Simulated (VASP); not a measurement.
# SrTlBr3 with BLYP: from relaxation to properties, part 2 of 6

Wanted: the relaxed cell of SrTlBr3 and its properties. The cell is invented: it takes the structure of a Materials Project entry for RbSrCl3 (space group 221 there), with some of its atoms replaced by other elements, volume scaled by an estimate. It may not be a known or stable phase.

VASP 6.6.1; BLYP; plane waves and PAW (Tl_d, Sr_sv, Br); invented cell.

So far, gap on the k-mesh (eV): step 2 (rough relaxation of the start cell) 3.32. The relaxed cell has a = 6.076 Å (conventional setting).

**3. Relaxing cell and atoms (BLYP)**

Properties are meant for the cell that this level of theory prefers, so cell and atoms are relaxed first (ISIF = 3) until forces and stress are small; EDIFFG sets the threshold.

Contents of INCAR:

```
SYSTEM = SrTlBr3
PREC = Accurate
ENCUT = 400
EDIFF = 1E-06
NELM = 100
ISMEAR = 0
SIGMA = 0.05
LREAL = .FALSE.
ALGO = Normal
GGA = B5
ALDAX = 1
AGGAX = 1
AGGAC = 1
ALDAC = 0
NBANDS = 28
LORBIT = 11
LWAVE = .FALSE.
LCHARG = .FALSE.
KPAR = 2
IBRION = 2
NSW = 60
ISIF = 3
EDIFFG = -0.01
```

Contents of POSCAR:

```
SrTlBr3
1.0
    6.0756620906      0.0000000000      0.0000000000
    0.0000000000      6.0756620906      0.0000000000
    0.0000000000      0.0000000000      6.0756620906
Tl Sr Br
1 1 3
Direct
    0.5000000000      0.5000000000      0.5000000000
    0.0000000000      0.0000000000      0.0000000000
    0.5000000000      0.0000000000      0.0000000000
    0.0000000000      0.5000000000      0.0000000000
    0.0000000000      0.0000000000      0.5000000000
```

Contents of KPOINTS:

```
Automatic mesh
0
Gamma
5 5 5
0 0 0
```

Potentials, in the order of the species: Tl_d, Sr_sv and Br (PBE family, release 64).

The run is started by

```sh
$ mpirun -np 2 vasp_std
```

The program printed:

```text
[banner, memory and clock lines left out]
running    2 mpi-ranks, on    1 nodes
 distrk:  each k-point on    1 cores,    2 groups
 distr:  one band on    1 cores,    1 groups

 POSCAR found type information on POSCAR TlSrBr
 POSCAR found :  3 types and       5 ions
 [... a notice as in an earlier step ...]

 LDA part: xc-table for (Slater(with rela. corr.)+VWN5), standard interpolation
 POSCAR, INCAR and KPOINTS ok, starting setup
 FFT: planning ... GRIDC
 FFT: planning ... GRID_SOFT
 FFT: planning ... GRID
 WAVECAR not read
 entering main loop
       N       E                     dE             d eps       ncg     rms          rms(c)
DAV:   1     0.264497579268E+03    0.26450E+03   -0.16975E+04   568   0.109E+03
DAV:   2     0.507492846509E+01   -0.25942E+03   -0.25258E+03   736   0.238E+02
DAV:   3    -0.156498818714E+02   -0.20725E+02   -0.20652E+02   664   0.660E+01
DAV:   4    -0.165115628247E+02   -0.86168E+00   -0.86108E+00   976   0.111E+01
DAV:   5    -0.165184921343E+02   -0.69293E-02   -0.69264E-02   720   0.104E+00    0.146E+01
DAV:   6    -0.155149373136E+02    0.10036E+01   -0.15910E+00   660   0.501E+00    0.950E+00
DAV:   7    -0.151983149960E+02    0.31662E+00   -0.17293E+00   656   0.453E+00    0.162E+00
DAV:   8    -0.151717771554E+02    0.26538E-01   -0.27731E-01   684   0.204E+00    0.360E-01
DAV:   9    -0.151683896550E+02    0.33875E-02   -0.12986E-02   768   0.446E-01    0.271E-01
DAV:  10    -0.151680089346E+02    0.38072E-03   -0.34411E-03   672   0.269E-01    0.798E-02
DAV:  11    -0.151679140930E+02    0.94842E-04   -0.20103E-03   644   0.207E-01    0.309E-02
DAV:  12    -0.151679486606E+02   -0.34568E-04   -0.21033E-04   748   0.590E-02    0.214E-02
DAV:  13    -0.151679539441E+02   -0.52834E-05   -0.12266E-05   716   0.159E-02    0.138E-02
DAV:  14    -0.151679556120E+02   -0.16679E-05   -0.38271E-06   564   0.105E-02    0.119E-03
DAV:  15    -0.151679556058E+02    0.62100E-08   -0.13527E-07   388   0.217E-03
   1 F= -.15167956E+02 E0= -.15167956E+02  d E =-.151680E+02
 curvature:   0.00 expect dE= 0.000E+00 dE for cont linesearch  0.000E+00
 trial: gam= 0.00000 g(F)=  0.000E+00 g(S)=  0.793E-06 ort = 0.000E+00 (trialstep = 0.100E+01)
 search vector abs. value=  0.793E-06
 reached required accuracy - stopping structural energy minimisation
```

Wall time 35 s (2 MPI ranks of AMD EPYC 9R14 (Zen 4), shared host); peak memory 0.46 GiB.

OUTCAR, selected parts (step 3):

```text
  LATTYP: Found a simple cubic cell.
 ALAT       =     6.0756620906

The static configuration has the point symmetry O_h .

 Found     10 irreducible k-points:

   k-points           NKPTS =     10   k-points in BZ     NKDIM =     10   number of bands    NBANDS=     28

   dimension x,y,z NGX =    40 NGY =   40 NGZ =   40
   dimension x,y,z NGXF=    80 NGYF=   80 NGZF=   80

   ENCUT  =  400.0 eV  29.40 Ry    5.42 a.u.   9.91  9.91  9.91*2*pi/ulx,y,z

   NELECT =      44.0000    total number of electrons

 E-fermi :  -0.6061

 k-point     1 :       0.0000    0.0000    0.0000
  band No.  band energies     occupation
    ...
     18      -1.2504      2.00000
     19      -1.2504      2.00000
     20      -1.1393      2.00000
     21      -1.1393      2.00000
     22      -1.1393      2.00000
     23       3.2692      0.00000
     24       3.2692      0.00000
     25       3.2692      0.00000
     26       4.4754      0.00000
     27       4.4754      0.00000
    ...

 k-point     2 :       0.2000    0.0000    0.0000
  band No.  band energies     occupation
    ...
     18      -1.3196      2.00000
     19      -1.3089      2.00000
     20      -1.2760      2.00000
     21      -1.1587      2.00000
     22      -1.1587      2.00000
     23       2.7649      0.00000
     24       3.1524      0.00000
     25       3.1524      0.00000
     26       4.5052      0.00000
     27       4.8162      0.00000
    ...

  Total       -0.0052347     -0.0052347     -0.0052347     -0.0000000      0.0000000      0.0000000
  in kB       -0.0373955     -0.0373955     -0.0373955     -0.0000000      0.0000000      0.0000000
  external PRESSURE =      -0.0373955 kB  Pullay stress =       0.0000000 kB

  energy-cutoff  :      400.00
  volume of cell :      224.27
      direct lattice vectors                 reciprocal lattice vectors
     6.075662091  0.000000000  0.000000000     0.164591115  0.000000000  0.000000000
     0.000000000  6.075662091  0.000000000     0.000000000  0.164591115  0.000000000
     0.000000000  0.000000000  6.075662091     0.000000000  0.000000000  0.164591115

 POSITION                                       TOTAL-FORCE (eV/Angst)
 -----------------------------------------------------------------------------------
      3.03783      3.03783      3.03783         0.000000      0.000000      0.000000
      0.00000      0.00000      0.00000         0.000000      0.000000      0.000000
      3.03783      0.00000      0.00000         0.000000      0.000000      0.000000
      0.00000      3.03783      0.00000         0.000000      0.000000      0.000000
      0.00000      0.00000      3.03783         0.000000      0.000000      0.000000
 -----------------------------------------------------------------------------------
    total drift:                                0.000000      0.000000     -0.000000

  FREE ENERGIE OF THE ION-ELECTRON SYSTEM (eV)
  ---------------------------------------------------
  free  energy   TOTEN  =       -15.1679556058 eV

  energy  without entropy=      -15.1679556058  energy(sigma->0) =      -15.16795561

 total charge
# of ion       s       p       d       tot
------------------------------------------
    1        1.313   0.037   9.663  11.012
    2        2.003   5.782   0.176   7.961
    3        1.627   3.291   0.002   4.920
    4        1.627   3.291   0.002   4.920
    5        1.627   3.291   0.002   4.920
--------------------------------------------------
tot          8.196  15.693   9.844  33.732

[... 2 parts as in an earlier step ...]

[... 7 further parts left out ...]
```

CONTCAR:

```
SrTlBr3
   1.00000000000000
     6.0756620905999998    0.0000000000000000    0.0000000000000000
     0.0000000000000000    6.0756620905999998    0.0000000000000000
     0.0000000000000000    0.0000000000000000    6.0756620905999998
  Tl              Sr              Br
     1     1     3
Direct
     0.5000000000000000    0.5000000000000000    0.5000000000000000
     0.0000000000000000    0.0000000000000000    0.0000000000000000
     0.5000000000000000    0.0000000000000000    0.0000000000000000
     0.0000000000000000    0.5000000000000000    0.0000000000000000
     0.0000000000000000    0.0000000000000000    0.5000000000000000
```

Little changed from the start: no atom moved by 0.005 Å and no cell edge by 0.1 %.

This step gave:

```yaml
irreducible_k_points: 10
free_energy_toten: -15.17 eV
fermi_energy: -0.6061 eV
pressure: -0.003740 GPa
valence_top_at_k: 0.4, 0.4, 0.4
conduction_bottom_at_k: 0.4, 0, 0
least_direct_gap_at_k: 0.4, 0, 0
scf_cycles_over_all_ionic_steps: 15
gap_on_the_k_mesh: 3.119 eV
least_direct_gap_on_the_k_mesh: 3.378 eV
```

It ends with forces that vanish by symmetry and a pressure of 0.00 GPa.

**4. Single point with fields (BLYP)**

A single point on the relaxed cell gives a clean self-consistent state, with density, ELF and potential written out.

Edit INCAR of step 3 so:

```diff
@@ -17,7 +17,5 @@
 LWAVE = .FALSE.
-LCHARG = .FALSE.
-KPAR = 2
-IBRION = 2
-NSW = 60
-ISIF = 3
-EDIFFG = -0.01
+LCHARG = .TRUE.
+ISIF = 2
+LELF = .TRUE.
+LVHAR = .TRUE.
```

POSCAR is that of step 3.

KPOINTS is that of step 3.

The run is started by

```sh
$ mpirun -np 2 vasp_std
```

The program printed:

```text
[banner, memory and clock lines left out]
running    2 mpi-ranks, on    1 nodes
 distrk:  each k-point on    2 cores,    1 groups
 distr:  one band on    1 cores,    2 groups

 POSCAR found type information on POSCAR TlSrBr
 POSCAR found :  3 types and       5 ions
 [... a notice as in an earlier step ...]

 LDA part: xc-table for (Slater(with rela. corr.)+VWN5), standard interpolation
 POSCAR, INCAR and KPOINTS ok, starting setup
 FFT: planning ... GRIDC
 FFT: planning ... GRID_SOFT
 FFT: planning ... GRID
 WAVECAR not read
 entering main loop
       N       E                     dE             d eps       ncg     rms          rms(c)
DAV:   1     0.264497579269E+03    0.26450E+03   -0.16975E+04   568   0.109E+03
DAV:   2     0.507492846518E+01   -0.25942E+03   -0.25258E+03   736   0.238E+02
[... 1 cycle as in an earlier step ...]
DAV:   4    -0.165115628246E+02   -0.86168E+00   -0.86108E+00   976   0.111E+01
DAV:   5    -0.165184921345E+02   -0.69293E-02   -0.69264E-02   720   0.104E+00    0.146E+01
[... 2 cycles as in an earlier step ...]
DAV:   8    -0.151717771556E+02    0.26538E-01   -0.27731E-01   684   0.204E+00    0.360E-01
DAV:   9    -0.151683896551E+02    0.33875E-02   -0.12986E-02   768   0.446E-01    0.271E-01
[... 1 cycle as in an earlier step ...]
DAV:  11    -0.151679140931E+02    0.94841E-04   -0.20103E-03   644   0.207E-01    0.309E-02
DAV:  12    -0.151679486605E+02   -0.34567E-04   -0.21033E-04   748   0.590E-02    0.214E-02
DAV:  13    -0.151679539443E+02   -0.52838E-05   -0.12266E-05   716   0.159E-02    0.138E-02
DAV:  14    -0.151679556122E+02   -0.16679E-05   -0.38271E-06   564   0.105E-02    0.119E-03
DAV:  15    -0.151679556059E+02    0.63092E-08   -0.13527E-07   388   0.217E-03
   1 F= -.15167956E+02 E0= -.15167956E+02  d E =-.114280E-16
```

Run time: 28 s. Hardware: 2 MPI ranks; peak memory 0.34 GiB.

From OUTCAR (step 4):

```text
The static configuration has the point symmetry O_h .

 Found     10 irreducible k-points:

   NELECT =      44.0000    total number of electrons

 E-fermi :  -0.6061

 k-point     3 :       0.4000    0.0000    0.0000
  band No.  band energies     occupation
    ...
     18      -1.5031      2.00000
     19      -1.4020      2.00000
     20      -1.3163      2.00000
     21      -1.1522      2.00000
     22      -1.1522      2.00000
     23       2.2261      0.00000
     24       2.9937      0.00000
     25       2.9937      0.00000
     26       4.5561      0.00000
     27       5.4616      0.00000
    ...

  Total       -0.0052341     -0.0052341     -0.0052341      0.0000000      0.0000000      0.0000000
  in kB       -0.0373913     -0.0373913     -0.0373913      0.0000000      0.0000000      0.0000000
  external PRESSURE =      -0.0373913 kB  Pullay stress =       0.0000000 kB

 POSITION                                       TOTAL-FORCE (eV/Angst)
 -----------------------------------------------------------------------------------
      3.03783      3.03783      3.03783         0.000000      0.000000      0.000000
      0.00000      0.00000      0.00000         0.000000      0.000000      0.000000
      3.03783      0.00000      0.00000         0.000000      0.000000      0.000000
      0.00000      3.03783      0.00000         0.000000      0.000000      0.000000
      0.00000      0.00000      3.03783         0.000000      0.000000      0.000000
 -----------------------------------------------------------------------------------
    total drift:                               -0.000000      0.000000     -0.000000

  FREE ENERGIE OF THE ION-ELECTRON SYSTEM (eV)
  ---------------------------------------------------
  free  energy   TOTEN  =       -15.1679556059 eV

  energy  without entropy=      -15.1679556059  energy(sigma->0) =      -15.16795561

[... 15 parts as in an earlier step ...]
```

Numbers from this step:

* SCF cycles: 15
* pressure: -0.003739 GPa

Valence electrons inside each PAW sphere by angular momentum. Sphere charges, by row:

```
atom  s (e)  p (e)  d (e)  tot (e)
 Tl1  1.313  0.037  9.663    11.01
 Sr2  2.003  5.782  0.176    7.961
 Br3  1.627  3.291  0.002     4.92
 Br4  1.627  3.291  0.002     4.92
 Br5  1.627  3.291  0.002     4.92
```

ELF in the ac plane at fractional y = 0.000, with atoms of Sr and Br within 0.2 Å of it. It is the smooth field of the valence electrons, not physical close to the nuclei.

Ten even steps from '0' (0.00) to '9' (0.87), each cell a mean:
```
78832899779951698
99711799999951489
65201589999730146
11000267887410011
65420024553101355
99862000110014799
99985100000037999
69997300000158997
58997300000158997
89996200000047999
99974000000026899
88741002331002578
22100146775200112
32100479998620013
98511799999840278
89822899899951598
58932898569961697
```
Columns run along a (6.1 Å), rows up along c (6.1 Å). Atoms in or near the plane, at fractional coordinates: Sr at (0.00, 0.00), Br at (0.50, 0.00), Br at (0.00, 0.50).

Electrostatic potential energy in the ac plane at fractional y = 0.000, with atoms of Sr and Br within 0.2 Å of it. With pseudopotentials it is smooth inside the atoms' cores, unlike the true potential.

Ten even steps from '0' (-50 eV) to '9' (6 eV), each cell a mean:
```
45689850001798754
56789983126898865
77899998789999887
88999999999999988
99999999999999999
78999999999999987
03799999999999961
10599999999999820
10499999999999710
01699999999999830
46899999999999985
89999999999999998
89999999999999999
78899999999999988
66789986457999876
45689961003898765
34678840110798754
```
Columns run along a (6.1 Å; values clipped at the 3rd and 97th percentile), rows up along c (6.1 Å). Atoms in or near the plane, at fractional coordinates: Sr at (0.00, 0.00), Br at (0.50, 0.00), Br at (0.00, 0.50).

Valence density in the ac plane at fractional y = 0.000, with atoms of Sr and Br within 0.2 Å of it. It is the smooth field of the valence electrons, not physical close to the nuclei.

Ten even steps from '_' (-0.2 e/Å³) to '@' (3.3 e/Å³), each cell a mean:
```
@@##--......----..::--::....::++%%
**==::......::--------....__..--++
::....____....::::::....______..::
....__________........__________..
......________________________....
::::....____________________....::
----::..__________________....----
..----..__________________..::--::
__----....________________..::--..
----::..__________________..::----
--::....____________________..::--
......______________________......
....____________..____________....
......______............______....
==--....__....::----::....__..::--
%%**--......::--------::......==##
@@%%==......----__..--::....::**@@
```
Columns run along a (6.1 Å), rows up along c (6.1 Å). Atoms in or near the plane, at fractional coordinates: Sr at (0.00, 0.00), Br at (0.50, 0.00), Br at (0.00, 0.50).

In this run the pressure is 0.00 GPa, small enough to go on.

[end of part 2 of 6]

[Lines on the potential files, build, host, timing and source positions are cut from VASP's logs without a mark.]

[Logs are printed without paths, hosts, clocks, repeated set-up lines and the standing remarks that a program may print on its own settings, such as how far it seeks lower states.]

[Hosts, paths, dates, database ids (printed as entryN), source tags and the programs' standing remarks are cut or masked in the printed files.]

[A measured line is paired with the nearest computed mode of its activity, which favours agreement.]

[In band tables of VASP the shares of atoms and orbitals are scaled to a sum of 1 inside the atoms' spheres.]
